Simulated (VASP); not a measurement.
All values below come from LDA (Ceperley-Alder, Perdew-Zunger), VASP's LDA PAW potentials (set 64) (plane waves; VASP). Each cell was relaxed at this level, without spin-orbit coupling.

Which of these comes out without a gap?
(A) Te, P3_121 (152)
(B) BeTe, F-43m (216)
(C) MgO, Fm-3m (225)
(D) MgSe, Fm-3m (225)

A, Te, P3_121 (152). The others have gaps of 5.14 eV (MgO, Fm-3m (225)), 1.78 eV (BeTe, F-43m (216)), 1.71 eV (MgSe, Fm-3m (225)).
